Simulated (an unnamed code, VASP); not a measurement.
## NiTe2 (1T-NiTe2, 1 layer) in two plane-wave programs

One calculation is typed for both programs; each brings its own data sets. How far apart do they land? Of the first pair: The structure shown is the start of the unnamed-code relaxation below; VASP solves that cell, so the two are compared at the walk's first step.

Method: plane waves, with VASP 6.6.1 beside it; PBE, in the unnamed code.

## Step 1: Starting point

The cell holds 3 atoms: 2 Te and 1 Ni. Its edges and angles: a = 3.780 Å, b = 3.780 Å, c = 24.504 Å, α = 90.0°, β = 90.0°, γ = 120.0°. Vacuum lies along c.

## Step 2: unnamed code: relaxation, PBE

The unnamed code runs on its default PAW (the set named soft_2) files.

The two programs are compared at the cell with which this relaxation starts, whose forces are those of its first step.

input.yaml reads:

```yaml
crystal:
  lattice:
    - [3.78, 0.0, 0.0]
    - [-1.89, 3.2735760263, 0.0]
    - [0.0, 0.0, 24.503961661]
  atoms:
    - { symbol: Te, position: [0.6666666667, 0.3333333333, 0.4489070034] }
    - { symbol: Ni, position: [0.0, 0.0, 0.5] }
    - { symbol: Te, position: [0.3333333333, 0.6666666667, 0.5510929966] }
kpoints:
  mp_grid: { grid: [12, 12, 1] }
hamiltonian:
  xc: pbe
scf:
  occupations: { method: fermi_dirac, width: 0.05 }
  convergence: { dr2_threshold: 1.0e-08 }
efield:
  axis: 3
  dipole_correction: true
  ramp_position: 0.97
  ramp_width: 0.04
relax:
  f_tol: 0.01
  cell: { fix: [c, alpha, beta] }
output:
  write_potential: true
  write_density: true
  volumetric_format: npy
```

On the command line:

```sh
> dft run input.yaml --threads 4 --pin off --max-ram 8192MiB --backend cpu --events-out ev --progress --plain --runs-dir out
```

Numbers of over 12 decimals in the logs are rounded to 6 here.

What it wrote:

```text
Warning: relax.cell: scf.convergence.dr2_threshold = 1e-8 eV is looser than the 3e-10 eV advised for a relaxation that steers and ends on the stress (1e-10 eV for each atom of the cell: 3). What an SCF threshold leaves in a stress goes as its square root, and in the free energy as the threshold itself, and one threshold admits the most on a small cell: [figures from the program's tests cut] Set scf.convergence.dr2_threshold to 3e-10 eV or tighter. The threshold is an SCF's pass mark: one that does not reach it within its budget of iterations ends unconverged, or closes short of it on a stop that the run arms, and scf.convergence.dr2_threshold's page says what that costs each kind of run
Engine: dft, aarch64-unknown-linux-gnu
Pseudopotentials: kind: paw
Pseudopotential: Te, paw, valence charge 16, recommended cutoff 420 eV (normal), Te.paw
Pseudopotential: Ni, paw, valence charge 18, recommended cutoff 420 eV (normal), Ni.paw
Functional definition: PBE
  parameter kappa = 0.804
  parameter beta = 0.066725
  exchange = pbe_x(kappa = kappa, mu = beta*pi^2/3)
  correlation = pbe_c(beta = beta)
Crystal: 3 atoms, lattice volume = 303.215 Å³
Basis set: ecut = 420 eV, 5925 PW (Γ), exchange–correlation on 54×54×360 points (8 copies of the dense FFT grid, shifted against one another)
Bands: 30, of which v1, the nominal top of the filled ones, is band 25 counted from 1 (24 counted from 0)
Symmetry: 6 space group operations
k-points: 19 of 144 (time reversal used)
Non-local potential: Te, projectors of the file, l = 0: 2, l = 1: 2, l = 2: 2, l = 3: 2
Non-local potential: Ni, projectors of the file, l = 0: 3, l = 1: 2, l = 2: 3, l = 3: 1
PAW form: soft (Blöchl's): semilocal exchange-correlation on the pseudo side does not see the compensation charge
PAW one-centre angular grid: Te, 590 points (default); XC on 64 Gauss nodes
PAW one-centre angular grid: Ni, 590 points (default); XC on 64 Gauss nodes
Initial density: superposition of atomic densities (neutral atoms: chi_scale 0, normalization atom), corrected by the library's trained network
Initial wavefunctions: pseudopotential atomic-orbital guess
Functional: x = pbe(κ = 0.804, μ = 0.219515), c = pbe(β = 0.066725)
SCF iter   1: F=—  HF=-19799.977898 eV  |F-HF|=—  |Δ(HF+E_count)|=         —  Δρ=3.69e-3  dr2=3.63e-2  ethr=1.77e-3  p=-0.000 e·Å  D=-5.02e-6 V/Å  ΔV_dip=0.00 eV  dr2_dipole=6.43e-8  V_vac-E_F(+/−)=4.34/4.34 eV  ⟨swp⟩=9.9  Hψ=3093  notcnv=0
efield: sawtooth ramp at fractional position 0.9700 (set: `efield.ramp_position`, or a place that a band, a saddle search or an elastic batch's reference lends), width 0.0400; the density the first Hamiltonian is built on has a dipole p = -0.000 e·Å; the dipole correction subtracts the counter field D = -5.02e-6 V/Å, which shifts the + side's vacuum level by +0.00 eV against the − side's; the planar-averaged density in the ramp window peaks in size at 1.1e-5 e/Å³
preconditioner: auto → LDOS  [insulator: Δε(μ)=0.166 eV  Ē_g=7.900 eV  σ=0.050 eV  W_gap=0.61  n_scr=44 (ndim 8)  ℏωp=10.0 eV  f_vac=0.738  D(μ)=0.76/eV (n_scr^D=4)  ε∞_Penn≈2.6  β→1.0]
SCF iter   2: F=—  HF=-19799.983575 eV  |F-HF|=—  |Δ(HF+E_count)|=   5.68e-3  Δρ=6.94e-3  dr2=1.21e-1  ethr=7.26e-5  p=0.000 e·Å  D=5.44e-5 V/Å  ΔV_dip=-0.00 eV  dr2_dipole=4.12e-7  V_vac-E_F(+/−)=4.39/4.39 eV  ⟨swp⟩=4.2  Hψ=1533  notcnv=0  defer=1
SCF iter   3: F=—  HF=-19799.975914 eV  |F-HF|=—  |Δ(HF+E_count)|=   7.66e-3  Δρ=2.11e-3  dr2=8.83e-3  ethr=7.26e-5  p=0.000 e·Å  D=6.54e-6 V/Å  ΔV_dip=-0.00 eV  dr2_dipole=1.96e-8  V_vac-E_F(+/−)=4.32/4.32 eV  ⟨swp⟩=2.5  Hψ=815  notcnv=0  defer=1
SCF iter   4: F=—  HF=-19799.975055 eV  |F-HF|=—  |Δ(HF+E_count)|=   8.59e-4  Δρ=2.97e-4  dr2=3.26e-4  ethr=1.77e-5  p=-0.000 e·Å  D=-7.79e-6 V/Å  ΔV_dip=0.00 eV  dr2_dipole=4.66e-9  V_vac-E_F(+/−)=4.32/4.32 eV  ⟨swp⟩=2.0  Hψ=773  notcnv=0  defer=1
SCF iter   5: F=—  HF=-19799.975025 eV  |F-HF|=—  |Δ(HF+E_count)|=   3.06e-5  Δρ=1.10e-4  dr2=2.79e-5  ethr=6.52e-7  p=-0.000 e·Å  D=-3.91e-6 V/Å  ΔV_dip=0.00 eV  dr2_dipole=1.97e-11  V_vac-E_F(+/−)=4.33/4.32 eV  ⟨swp⟩=2.9  Hψ=1003  notcnv=0  defer=1
SCF iter   6: F=—  HF=-19799.975020 eV  |F-HF|=—  |Δ(HF+E_count)|=   4.97e-6  Δρ=8.71e-6  dr2=3.49e-7  ethr=5.57e-8  p=-0.000 e·Å  D=-4.05e-6 V/Å  ΔV_dip=0.00 eV  dr2_dipole=4.26e-14  V_vac-E_F(+/−)=4.33/4.32 eV  ⟨swp⟩=2.0  Hψ=703  notcnv=0  defer=1
SCF iter   7: F=—  HF=-19799.974969 eV  |F-HF|=—  |Δ(HF+E_count)|=   5.03e-5  Δρ=5.15e-6  dr2=9.37e-8  ethr=6.98e-10  p=-0.000 e·Å  D=-4.16e-6 V/Å  ΔV_dip=0.00 eV  dr2_dipole=3.42e-12  V_vac-E_F(+/−)=4.33/4.33 eV  ⟨swp⟩=3.3  Hψ=1129  notcnv=0  defer=1
[...]
efield: sawtooth ramp at fractional position 0.9700 (set: `efield.ramp_position`, or a place that a band, a saddle search or an elastic batch's reference lends), width 0.0400; the density the first Hamiltonian is built on has a dipole p = -0.000 e·Å; the dipole correction subtracts the counter field D = -1.51e-6 V/Å, which shifts the + side's vacuum level by +0.00 eV against the − side's; the planar-averaged density in the ramp window peaks in size at 3.7e-6 e/Å³
[...]
Initial wavefunctions: pseudopotential atomic-orbital guess (no wavefunctions were taken with the density)
iter 1 solved again at ethr=2.67e-6 eV; its pass at ethr=3.10e-3 eV (dr2=1.33e-3 eV) is discarded
SCF iter   1: F=—  HF=-19800.091181 eV  |F-HF|=—  |Δ(HF+E_count)|=         —  Δρ=4.24e-5  dr2=1.62e-7  ethr=2.67e-6  p=-0.000 e·Å  D=-1.48e-6 V/Å  ΔV_dip=0.00 eV  dr2_dipole=1.88e-12  V_vac-E_F(+/−)=4.45/4.45 eV  ⟨swp⟩=3.1  Hψ=4330  notcnv=0
efield: sawtooth ramp at fractional position 0.9700 (set: `efield.ramp_position`, or a place that a band, a saddle search or an elastic batch's reference lends), width 0.0400; the density the first Hamiltonian is built on has a dipole p = -0.000 e·Å; the dipole correction subtracts the counter field D = -1.48e-6 V/Å, which shifts the + side's vacuum level by +0.00 eV against the − side's; the planar-averaged density in the ramp window peaks in size at 3.8e-6 e/Å³
eigensolver tolerance schedule: the retry pair's looser diagonalisation over-reported the residual by 8225.83 of it (diagonalisation noise at an unbounded share of the residual, at the tolerance the schedule requests for it); recorded, not acted on — ethr = c·dr2/N_el stays at c = 1.0e-1
preconditioner: auto → LDOS  [insulator: Δε(μ)=0.147 eV  Ē_g=7.628 eV  σ=0.050 eV  W_gap=0.63  n_scr=44 (ndim 8)  ℏωp=10.0 eV  f_vac=0.729  D(μ)=1.23/eV (n_scr^D=6)  ε∞_Penn≈2.7  β→1.0]
SCF iter   2: F=—  HF=-19800.092041 eV  |F-HF|=—  |Δ(HF+E_count)|=   8.61e-4  Δρ=8.66e-6  dr2=1.71e-7  ethr=3.24e-10  p=-0.000 e·Å  D=-1.81e-6 V/Å  ΔV_dip=0.00 eV  dr2_dipole=2.19e-12  V_vac-E_F(+/−)=4.45/4.45 eV  ⟨swp⟩=4.1  Hψ=1715  notcnv=0
SCF iter   3: F=—  HF=-19800.092041 eV  |F-HF|=—  |Δ(HF+E_count)|=   1.73e-8  Δρ=7.72e-6  dr2=1.17e-7  ethr=3.24e-10  p=-0.000 e·Å  D=-1.53e-6 V/Å  ΔV_dip=0.00 eV  dr2_dipole=1.49e-13  V_vac-E_F(+/−)=4.45/4.45 eV  ⟨swp⟩=2.0  Hψ=1052  notcnv=0
SCF iter   4: F=—  HF=-19800.092040 eV  |F-HF|=—  |Δ(HF+E_count)|=   1.78e-6  Δρ=2.58e-6  dr2=1.57e-8  ethr=2.34e-10  p=-0.000 e·Å  D=-1.47e-6 V/Å  ΔV_dip=0.00 eV  dr2_dipole=2.52e-14  V_vac-E_F(+/−)=4.45/4.45 eV  ⟨swp⟩=1.3  Hψ=581  notcnv=0
SCF iter   5: F=-19800.092041 eV  HF=-19800.092041 eV  |F-HF|=7.21e-9  |Δ(HF+E_count)|=   1.78e-6  Δρ=3.36e-7  dr2=2.85e-10  ethr=2.00e-11  p=-0.000 e·Å  D=-1.51e-6 V/Å  ΔV_dip=0.00 eV  dr2_dipole=2.31e-14  V_vac-E_F(+/−)=4.45/4.45 eV  ⟨swp⟩=14.1  Hψ=4107  notcnv=0
SCF 6 converged in 5 iterations: F = -19800.092041 eV  dr2 = 2.85e-10
relax step   6: F+E_penalty+E_count = -19800.09204133 eV  Δ(F+E_penalty+E_count) = -5.139e-5 eV  max|allowed force component| = 1.696e-3 eV/Å  Δτ_max = 0.0000 Å  P = +0.003 GPa  Ω = 304.406 Å³  fix = [c, alpha, beta]  reactions: c -0.002 GPa  stress off target by 5.64e-3 GPa on what of the cell is left free  SCF on the basis re-selected at this cell (its energy is not comparable with the rows above)  (5 SCF iters)
basis re-selected at this cell: Δ(F+E_penalty+E_count) = -5.139e-5 eV, ΔP = -0.001 GPa vs the last step (what re-selecting the basis moved, of the pressure what is left beyond the Pulay correction that the steps carried, after the strain that the cell walked since its last selection, with what the two solves' SCF thresholds leave and, on support functions, any second-order correction that the steps lacked; it is no m [...]
SCF converged after 5 iterations
Free energy (F): -19800.092041 eV
Harris-Foulkes:  -19800.092041 eV  (|F-HF|=7.21e-9)
Internal energy: -19800.080893 eV  (E = F + TS)
E sigma→0 (E₀):  -19800.086467 eV
Entropy (-TS):   -0.011149 eV (-3.716 meV/atom)
Fermi energy:    -0.677914 eV
Dipole field:    D = -0.000002 V/Å  (p = -0.000003 e·Å, saw-weighted, corrected)
Work function:   Φ+ = 4.4541 eV   Φ− = 4.4540 eV
Levels:          The Fermi level and band energies are counted from a zero that moves with the ramp; work functions are not
--- Per-component energies (eV) ---
  E_band       = -1467.645538
  E_kinetic    = 644.335930
  E_local      = -58101.138970  (includes V_loc(G=0)·N_el)
  E_nonlocal   = 15.862204
  E_hartree    = 28789.263892
  E_xc         = -332.985738
  E_vxc        = -317.081622  (∫ρ·V_xc dr)
  E_paw        = -10956.062060  (= ΣΔE_a)
  E_vpaw       = -1288.151715  (= ΣTr[D̂ρ^β])
  E_aug_tail   = 0.000109  (compensation charges beyond the density's cutoff)
  E_efield     = 0.000000  (sawtooth field / dipole correction)
  E_vefield    = 0.000021  (∫n·V_field dr)
  E_ewald      = 20140.643742
  E_smearing   = -0.011149  (= −TS)
  E_closure    = -0.000000  (closes the sum)
  Σ components = -19800.092041   (vs F -19800.092041, Δ=0.00e0)
--- Forces (eV/Å), atoms counted from 1 ---
  atom   1  Te     0.00000000    -0.00000000     0.00169542
  atom   2  Ni    -0.00000000    -0.00000000     0.00000026
  atom   3  Te     0.00000000     0.00000000    -0.00169574
  max |Σ_I F_I| component: 6.38e-8 eV/Å
--- Stress (GPa, compression-positive) ---
        0.005639      -0.000000       0.000000
        0.000000       0.005639      -0.000000
        0.000000      -0.000000      -0.002360
  P = ⅓ Tr σ = 0.0030 GPa (0.030 kbar)
--- Band table (eV; the first three rows and the last of 19) ---
  k-point 0: bands = [... 21 lower, -2.4659, -1.4767, -0.3039, -0.3039, 0.8629, 0.8629, 3.0575, 3.3464, ... 1 higher]
  k-point 1: bands = [... 21 lower, -2.5154, -1.3682, -0.8226, -0.5014, 0.4395, 0.8560, 3.1847, 3.4619, ... 1 higher]
  k-point 2: bands = [... 21 lower, -2.6812, -1.7045, -1.0972, -0.9650, -0.3534, 0.8098, 3.4711, 3.6820, ... 1 higher]
  k-point 18: bands = [... 21 lower, -3.5696, -2.9490, -2.4101, -2.4101, -0.3955, -0.3955, 3.7227, 5.6488, ... 1 higher]
--- Relaxed structure (5 steps of the walk, 5 accepted, 1 SCFs on fresh bases) ---
  F+E_penalty+E_count = -19800.09204133 eV   max|allowed force component| = 1.696e-3 eV/Å   (the final SCF, on the basis selected at the relaxed cell)
  cell:  # Å, volume = 304.4058 Å³
    - [3.787416, 2.744409268302253e-19, 0]
    - [-1.893708, 3.279998, 0]
    - [0, 0, 24.503961661]
  atoms:
    - { symbol: Te, position: [0.666667, 0.333333, 0.444447] }
    - { symbol: Ni, position: [0, 0, 0.500000] }
    - { symbol: Te, position: [0.333333, 0.666667, 0.555553] }
```

It took 21 s on 4 threads of Arm Neoverse V2, shared host; peak memory 0.66 GiB.

## Step 3: VASP: single point, PBE, start cell, pair 1

The same cell, functional, mesh and smearing now go to VASP, with its own data sets.

Lines of VASP's logs that name or quote its potential files are left out.

INCAR reads:

```
SYSTEM = NiTe2
PREC = Accurate
ENCUT = 520
EDIFF = 1E-06
NELM = 120
ISMEAR = -1
SIGMA = 0.05
LREAL = .FALSE.
ALGO = Normal
GGA = PE
NBANDS = 17
LASPH = .TRUE.
LORBIT = 11
LWAVE = .FALSE.
LCHARG = .FALSE.
ISIF = 2
LDIPOL = .TRUE.
IDIPOL = 3
DIPOL = 0.5 0.5 0.5
LVHAR = .TRUE.
GGA_COMPAT = .FALSE.
NELMDL = -8
```

POSCAR reads:

```
NiTe2
1.0
    3.7800000000      0.0000000000      0.0000000000
   -1.8900000000      3.2735760000      0.0000000000
    0.0000000000      0.0000000000     24.5039620000
Te Ni
2 1
Direct
    0.6666666667      0.3333333333      0.4489069972
    0.3333333333      0.6666666667      0.5510930028
    0.0000000000      0.0000000000      0.5000000000
```

KPOINTS reads:

```
Automatic mesh
0
Gamma
12 12 1
0 0 0
```

The projector-augmented-wave data sets are Te and Ni (PBE family, release 64).

On the command line:

```sh
> mpirun -np 1 vasp_std
```

What it wrote:

```text
[banner, memory and clock lines left out]
running    1 mpi-ranks, on    1 nodes
 distrk:  each k-point on    1 cores,    1 groups
 distr:  one band on    1 cores,    1 groups

 POSCAR found type information on POSCAR TeNi
 POSCAR found :  2 types and       3 ions
 LDA part: xc-table for (Slater+PW92), standard interpolation
 POSCAR, INCAR and KPOINTS ok, starting setup
 FFT: planning ... GRIDC
 FFT: planning ... GRID_SOFT
 FFT: planning ... GRID
 WAVECAR not read
 entering main loop
       N       E                     dE             d eps       ncg     rms          rms(c)
DAV:   1     0.137894086040E+03    0.13789E+03   -0.72027E+03   646   0.934E+02
DAV:   2     0.465784290999E+00   -0.13743E+03   -0.13261E+03   792   0.206E+02
DAV:   3    -0.127976977465E+02   -0.13263E+02   -0.12987E+02   816   0.689E+01
DAV:   4    -0.132678241170E+02   -0.47013E+00   -0.46872E+00   982   0.134E+01
DAV:   5    -0.132739001667E+02   -0.60760E-02   -0.60758E-02   990   0.141E+00
DAV:   6    -0.132740680499E+02   -0.16788E-03   -0.16788E-03  1018   0.157E-01
DAV:   7    -0.132740738143E+02   -0.57644E-05   -0.57642E-05  1015   0.253E-02
DAV:   8    -0.132740740428E+02   -0.22846E-06   -0.22864E-06   842   0.373E-03    0.146E+01
DAV:   9    -0.176303250876E+02   -0.43563E+01   -0.48684E+01   673   0.126E+02    0.234E+01
DAV:  10    -0.126658484799E+02    0.49645E+01   -0.78419E+00   815   0.638E+01    0.810E+00
DAV:  11    -0.126186046432E+02    0.47244E-01   -0.77185E+00   903   0.550E+01    0.827E+00
DAV:  12    -0.121026008015E+02    0.51600E+00   -0.21829E+00   716   0.249E+01    0.181E+00
DAV:  13    -0.121091721220E+02   -0.65713E-02   -0.18196E-01   939   0.520E+00    0.173E+00
DAV:  14    -0.121013874320E+02    0.77847E-02   -0.31765E-02   873   0.312E+00    0.730E-01
[...]
DAV:  19    -0.121007892794E+02   -0.35579E-04   -0.35213E-05   739   0.451E-02    0.375E-02
DAV:  20    -0.121008826012E+02   -0.93322E-04   -0.14311E-05   746   0.449E-02    0.165E-02
DAV:  21    -0.121009110791E+02   -0.28478E-04   -0.28642E-06   738   0.115E-02    0.819E-03
DAV:  22    -0.121009411508E+02   -0.30072E-04   -0.20601E-06   630   0.157E-02    0.226E-03
DAV:  23    -0.121009523163E+02   -0.11165E-04   -0.80306E-07   677   0.805E-03    0.273E-03
DAV:  24    -0.121009617524E+02   -0.94361E-05   -0.71585E-07   652   0.138E-02    0.265E-03
DAV:  25    -0.121009654225E+02   -0.36701E-05   -0.13784E-07   648   0.361E-03    0.166E-03
DAV:  26    -0.121009661327E+02   -0.71022E-06   -0.19471E-08   656   0.199E-03
   1 F= -.12100966E+02 E0= -.12096392E+02  d E =-.914747E-02
```

Hardware: 1 MPI rank of Intel Xeon Platinum 8559C (Emerald Rapids), shared host.

(Continued in part 2 of 2.)

[Lines on the potential files, build, host, timing and source positions are cut from VASP's logs without a mark.]

[Logs are printed without paths, hosts, clocks, repeated set-up lines and the standing remarks that a program may print on its own settings, such as how far it seeks lower states.]

[Hosts, paths, dates, database ids (printed as entryN), source tags and the programs' standing remarks are cut or masked in the printed files.]

[VASP runs that did not converge can be left out without a line of their own.]
